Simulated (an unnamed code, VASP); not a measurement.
# Zn4Se3S (ordered alloy, x = 0.75, built in the cubic cell of 8 atoms (invented)) in two plane-wave programs, part 2 of 2

Aim: how closely do two programs agree when they are given the same cell, functional and k mesh? The cell is generated by rule, not measured, and may not be a known phase. The cell is taken from a series of runs on this material, whose earlier steps may have relaxed, scaled, displaced or heated it; both programs get it as it stands.

VASP 6.6.1 and the unnamed code.

So far: Set-up; the unnamed code: relaxation of cell and atoms, r2SCAN.

**3. VASP: relaxation of cell and atoms, r2SCAN**

Level of this step: r2SCAN; plane waves and PAW (Se, S, Zn); invented cell (VASP).

The same cell, functional, mesh and smearing now go to VASP, with its own data sets.

Lines of VASP's logs that name or quote its potential files are left out.

File INCAR:

```
SYSTEM = Zn4Se3S
PREC = Accurate
ENCUT = 550
EDIFF = 1E-07
NELM = 120
ISMEAR = 0
SIGMA = 0.02
LREAL = .FALSE.
ALGO = Normal
METAGGA = R2SCAN
LASPH = .TRUE.
NBANDS = 44
LORBIT = 11
LWAVE = .FALSE.
LCHARG = .FALSE.
ISIF = 3
IBRION = 2
NSW = 80
EDIFFG = -0.005
GGA_COMPAT = .FALSE.
NELMIN = 4
EFERMI = MIDGAP
LMIXTAU = .TRUE.
KPAR = 2
```

File POSCAR:

```
Zn4Se3S
1.0
    5.6035000000      0.0000000000      0.0000000000
    0.0000000000      5.6035000000      0.0000000000
    0.0000000000      0.0000000000      5.6035000000
Se S Zn
3 1 4
Direct
    0.0000000000      0.0000000000      0.5000000000
    0.0000000000      0.5000000000      0.0000000000
    0.5000000000      0.0000000000      0.0000000000
    0.5000000000      0.5000000000      0.5000000000
    0.2500000000      0.2500000000      0.7500000000
    0.2500000000      0.7500000000      0.2500000000
    0.7500000000      0.2500000000      0.2500000000
    0.7500000000      0.7500000000      0.7500000000
```

File KPOINTS:

```
Automatic mesh
0
Gamma
4 4 4
0 0 0
```

The projector-augmented-wave data sets are Se, S and Zn (PBE family, release 64).

Started as:

```
> mpirun -np 2 vasp_std
```

Numbers of over 12 decimals in the logs are rounded to 6 here.

The log of the run:

```text
[banner, memory and clock lines left out]
running    2 mpi-ranks, on    1 nodes
 distrk:  each k-point on    1 cores,    2 groups
 distr:  one band on    1 cores,    1 groups

 POSCAR found type information on POSCAR SeS Zn
 POSCAR found :  3 types and       8 ions
|                                                                             |
|               ----> ADVICE to this user running VASP <----                  |
|                                                                             |
|     You enforced a specific xc type in the INCAR file but a different       |
|     [... a line on the potential file left out ...]
|     I HOPE YOU KNOW WHAT YOU ARE DOING!                                     |
|                                                                             |

 LDA part: xc-table for (None), standard interpolation
 POSCAR, INCAR and KPOINTS ok, starting setup
 FFT: planning ... GRIDC
 FFT: planning ... GRID_SOFT
 FFT: planning ... GRID
 WAVECAR not read
 entering main loop
       N       E                     dE             d eps       ncg     rms          rms(c)
DAV:   1     0.523020934396E+03    0.52302E+03   -0.35074E+04   880   0.203E+03
DAV:   2    -0.248420999366E+02   -0.54786E+03   -0.53000E+03   880   0.457E+02
DAV:   3    -0.101385696344E+03   -0.76544E+02   -0.75592E+02   972   0.158E+02
DAV:   4    -0.104850739397E+03   -0.34650E+01   -0.34531E+01  1052   0.323E+01
DAV:   5    -0.104886956382E+03   -0.36217E-01   -0.36192E-01  1004   0.333E+00    0.110E+01
DAV:   6    -0.969323819607E+02    0.79546E+01   -0.70451E+00  1108   0.483E+01    0.101E+01
DAV:   7    -0.925896488891E+02    0.43427E+01   -0.19641E+00   904   0.129E+01    0.487E+00
DAV:   8    -0.932828298988E+02   -0.69318E+00   -0.15370E+00   896   0.659E+00    0.142E+00
DAV:   9    -0.934503949268E+02   -0.16757E+00   -0.26131E-01   904   0.345E+00    0.103E+00
DAV:  10    -0.932345013869E+02    0.21589E+00   -0.17773E-01   900   0.294E+00    0.521E-01
DAV:  11    -0.934486459715E+02   -0.21414E+00   -0.20650E-01   892   0.311E+00    0.189E-01
DAV:  12    -0.934524059231E+02   -0.37600E-02   -0.16122E-02   936   0.786E-01    0.132E-01
DAV:  13    -0.934581172963E+02   -0.57114E-02   -0.53171E-03   988   0.445E-01    0.899E-02
DAV:  14    -0.934550191136E+02    0.30982E-02   -0.41952E-03   904   0.486E-01    0.548E-02
DAV:  15    -0.934587131039E+02   -0.36940E-02   -0.22343E-03   904   0.324E-01    0.203E-02
DAV:  16    -0.934584061872E+02    0.30692E-03   -0.30348E-04   936   0.115E-01    0.213E-02
DAV:  17    -0.934588842855E+02   -0.47810E-03   -0.41745E-04   908   0.141E-01    0.616E-03
DAV:  18    -0.934588937942E+02   -0.95087E-05   -0.23173E-05   940   0.429E-02    0.597E-03
DAV:  19    -0.934588929221E+02    0.87210E-06   -0.16953E-06   952   0.999E-03    0.395E-03
DAV:  20    -0.934588922302E+02    0.69191E-06   -0.53421E-07   824   0.874E-03    0.176E-03
DAV:  21    -0.934588922557E+02   -0.25495E-07   -0.94663E-07   816   0.507E-03
   1 F= -.93458892E+02 E0= -.93458892E+02  d E =-.934589E+02
[... from here on, the cycles between the ionic steps are left out ...]
   2 F= -.93510697E+02 E0= -.93510697E+02  d E =-.518043E-01
   3 F= -.93533562E+02 E0= -.93533562E+02  d E =-.746697E-01
   4 F= -.93534456E+02 E0= -.93534456E+02  d E =-.755638E-01
   5 F= -.93535889E+02 E0= -.93535889E+02  d E =-.143293E-02
   6 F= -.93536244E+02 E0= -.93536244E+02  d E =-.178818E-02
   7 F= -.93536205E+02 E0= -.93536205E+02  d E =-.174856E-02
   8 F= -.93536214E+02 E0= -.93536214E+02  d E =-.175782E-02
 curvature:  -0.39 expect dE=-0.512E-05 dE for cont linesearch -0.170E-05
 ZBRENT: accuracy reached
 trial: gam= 0.00000 g(F)=  0.117E-04 g(S)=  0.155E-05 ort =-0.128E-03 (trialstep = 0.115E+01)
 search vector abs. value=  0.133E-04
 bond charge predicted
       N       E                     dE             d eps       ncg     rms          rms(c)
DAV:   1    -0.935362363692E+02   -0.22408E-04   -0.41460E-03  1080   0.407E-01    0.409E-02
DAV:   2    -0.935361976921E+02    0.38677E-04   -0.17064E-04  1084   0.164E-01    0.156E-02
DAV:   3    -0.935362009694E+02   -0.32773E-05   -0.75634E-06   932   0.156E-02    0.830E-03
DAV:   4    -0.935362031759E+02   -0.22065E-05   -0.34923E-06   884   0.111E-02    0.292E-03
DAV:   5    -0.935362060982E+02   -0.29223E-05   -0.18424E-06   880   0.856E-03    0.125E-03
DAV:   6    -0.935362068194E+02   -0.72117E-06   -0.57579E-07   756   0.518E-03    0.668E-04
DAV:   7    -0.935362074559E+02   -0.63658E-06   -0.22819E-07   648   0.380E-03    0.521E-04
DAV:   8    -0.935362073692E+02    0.86719E-07   -0.58656E-08   528   0.222E-03
   9 F= -.93536207E+02 E0= -.93536207E+02  d E =0.654935E-05
 trial-energy change:    0.000007  1 .order   -0.000009   -0.000015   -0.000004
 step:   1.4964(harm=  1.4964)  dis= 0.00032  next Energy=   -93.536224 (dE=-0.993E-05)
 reached required accuracy - stopping structural energy minimisation
```

OUTCAR, selected parts (step 3):

```text
ion  position               nearest neighbor table
   1  0.000  0.000  0.500-   5 2.43   6 2.43   7 2.43   8 2.43
   2  0.000  0.500  0.000-   5 2.43   6 2.43   7 2.43   8 2.43
   3  0.500  0.000  0.000-   5 2.43   6 2.43   7 2.43   8 2.43
   4  0.500  0.500  0.500-   5 2.43   6 2.43   7 2.43   8 2.43
   5  0.250  0.250  0.750-   1 2.43   2 2.43   3 2.43   4 2.43
   6  0.250  0.750  0.250-   1 2.43   2 2.43   3 2.43   4 2.43
   7  0.750  0.250  0.250-   1 2.43   2 2.43   3 2.43   4 2.43
   8  0.750  0.750  0.750-   1 2.43   2 2.43   3 2.43   4 2.43

  LATTYP: Found a simple cubic cell.
 ALAT       =     5.6035000000

 Subroutine GETGRP returns: Found 24 space group operations
 (whereof 24 operations were pure point group operations)

The static configuration has the point symmetry T_d .

 Found     10 irreducible k-points:

   k-points           NKPTS =     10   k-points in BZ     NKDIM =     10   number of bands    NBANDS=     44

   dimension x,y,z NGX =    48 NGY =   48 NGZ =   48
   dimension x,y,z NGXF=    96 NGYF=   96 NGZF=   96

   ENCUT  =  550.0 eV  40.42 Ry    6.36 a.u.  10.72 10.72 10.72*2*pi/ulx,y,z

   NELECT =      72.0000    total number of electrons

 k-points in reciprocal lattice and weights: Automatic mesh
   0.00000000  0.00000000  0.00000000       0.016
   0.25000000  0.00000000  0.00000000       0.094
   0.50000000  0.00000000  0.00000000       0.047
   0.25000000  0.25000000  0.00000000       0.188
   0.50000000  0.25000000  0.00000000       0.188
   0.50000000  0.50000000  0.00000000       0.047
   0.25000000  0.25000000  0.25000000       0.125
   0.50000000  0.25000000  0.25000000       0.188
   0.50000000  0.50000000  0.25000000       0.094
   0.50000000  0.50000000  0.50000000       0.016

 average (electrostatic) potential at core
       1 -60.1717       2 -60.1717       3 -60.1717       4 -92.3431       5 -42.4443
       6 -42.4443       7 -42.4443       8 -42.4443

 E-fermi :   2.4707

 k-point     1 :       0.0000    0.0000    0.0000
  band No.  band energies     occupation
    ...
     32      -0.7036      2.00000
     33      -0.7036      2.00000
     34       1.4629      2.00000
     35       1.4629      2.00000
     36       1.4629      2.00000
     37       3.4784      0.00000
     38       4.7496      0.00000
     39       4.7496      0.00000
     40       5.1208      0.00000
     41       5.4540      0.00000
    ...

 k-point     2 :       0.2500    0.0000    0.0000
  band No.  band energies     occupation
    ...
     32      -0.5326      2.00000
     33      -0.5326      2.00000
     34       0.2857      2.00000
     35       1.0410      2.00000
     36       1.0410      2.00000
     37       4.7381      0.00000
     38       5.1369      0.00000
     39       5.6918      0.00000
     40       5.7036      0.00000
     41       5.9695      0.00000
    ...

 k-point     3 :       0.5000    0.0000    0.0000
  band No.  band energies     occupation
    ...
     32      -1.1133      2.00000
     33       0.0114      2.00000
     34       0.0114      2.00000
     35       0.3459      2.00000
     36       0.3459      2.00000
     37       5.8391      0.00000
     38       5.9316      0.00000
     39       6.0278      0.00000
     40       6.1345      0.00000
     41       7.3475      0.00000
    ...

  Total       -0.0136706     -0.0136706     -0.0136706     -0.0000000      0.0000000      0.0000000
  in kB       -0.1248689     -0.1248689     -0.1248689     -0.0000000      0.0000000      0.0000000
  external PRESSURE =      -0.1248689 kB  Pullay stress =       0.0000000 kB

  energy-cutoff  :      550.00
  volume of cell :      175.41
      direct lattice vectors                 reciprocal lattice vectors
     5.597764310 -0.000000000 -0.000000000     0.178642748  0.000000000 -0.000000000
    -0.000000000  5.597764310 -0.000000000     0.000000000  0.178642748 -0.000000000
     0.000000000  0.000000000  5.597764310     0.000000000  0.000000000  0.178642748

 POSITION                                       TOTAL-FORCE (eV/Angst)
 -----------------------------------------------------------------------------------
      0.00000      0.00000      2.79888         0.000000     -0.000000     -0.000000
     -0.00000      2.79888     -0.00000         0.000000      0.000000     -0.000000
      2.79888     -0.00000     -0.00000         0.000000     -0.000000      0.000000
      2.79888      2.79888      2.79888         0.000000     -0.000000      0.000000
      1.43569      1.43569      4.16208        -0.002066     -0.002066      0.002066
      1.43569      4.16208      1.43569        -0.002066      0.002066     -0.002066
      4.16208      1.43569      1.43569         0.002066     -0.002066     -0.002066
      4.16208      4.16208      4.16208         0.002066      0.002066      0.002066
 -----------------------------------------------------------------------------------
    total drift:                                0.000000      0.000000      0.000000

  FREE ENERGIE OF THE ION-ELECTRON SYSTEM (eV)
  ---------------------------------------------------
  free  energy   TOTEN  =       -93.5362073692 eV

  energy  without entropy=      -93.5362073692  energy(sigma->0) =      -93.53620737

 reached required accuracy - stopping structural energy minimisation

 total charge
# of ion       s       p       d       tot
------------------------------------------
    1        1.430   2.492   0.031   3.953
    2        1.430   2.492   0.031   3.953
    3        1.430   2.492   0.031   3.953
    4        1.305   2.443   0.000   3.748
    5        0.508   0.451   9.807  10.766
    6        0.508   0.451   9.807  10.766
    7        0.508   0.451   9.807  10.766
    8        0.508   0.451   9.807  10.766
--------------------------------------------------
tot          7.627  11.726  39.319  58.672

[... 3 further parts left out ...]
```

CONTCAR:

```
Zn4Se3S
   1.00000000000000
     5.5977643101605148   -0.0000000000000000   -0.0000000000000000
    -0.0000000000000000    5.5977643101605148   -0.0000000000000000
     0.0000000000000000    0.0000000000000000    5.5977643101605148
  Se              S               Zn
     3     1     4
Direct
     0.0000000000000000    0.0000000000000000    0.5000000000000000
     0.0000000000000000    0.5000000000000000    0.0000000000000000
     0.5000000000000000    0.0000000000000000    0.0000000000000000
     0.5000000000000000    0.5000000000000000    0.5000000000000000
     0.2564754026988215    0.2564754026988215    0.7435245973011784
     0.2564754026988215    0.7435245973011784    0.2564754026988215
     0.7435245973011784    0.2564754026988215    0.2564754026988215
     0.7435245973011784    0.7435245973011784    0.7435245973011784
```

The gap is read on the k-mesh alone, so it is an upper bound where the band edges lie off the mesh. The PAW data sets were made with PBE, which is usual practice but a small mismatch for other functionals. The run keeps the 24 symmetry operations of its start, so it cannot find a distortion of lower symmetry.

**4. Comparison**

Known differences besides the potentials themselves: VASP keeps PBE cores, the unnamed code makes them for the functional; the data sets hold 102 valence electrons in the unnamed code (on its PAW soft_1 files) and 72 in VASP; the cutoff is 500 eV in the unnamed code and 550 eV in VASP; the unnamed code adds a Pulay correction to the stress that steers its cell, VASP none. Total energies have different zeros and are not compared.

Compared:

```tsv
quantity	unnamed code	VASP	difference
volume (Å³)	175.33	175.41	-0.04 %
edge a after relaxation, in the typed setting (Å)	5.597	5.598	-0.01 %
```

**5. Outcome**

```yaml
difference_in_volume_relaxation_of_cell_and_atoms_r2scan: -0.043 %
```

The difference in volume is -0.043 % (relaxation of cell and atoms, r2SCAN), within the 1.2 % picked in this series as the mark of a large difference, as far as the stopping tolerances let one tell. The data sets hold unlike numbers of valence electrons (102 in the unnamed code and 72 in VASP), so part of the differences may come from the potentials. How closely two codes agree says nothing of how well the functional describes the real material.

[Lines on the potential files, build, host, timing and source positions are cut from VASP's logs without a mark.]

[Logs are printed without paths, hosts, clocks, repeated set-up lines and the standing remarks that a program may print on its own settings, such as how far it seeks lower states.]

[Hosts, paths, dates, database ids (printed as entryN), source tags and the programs' standing remarks are cut or masked in the printed files.]

[VASP runs that did not converge can be left out without a line of their own.]
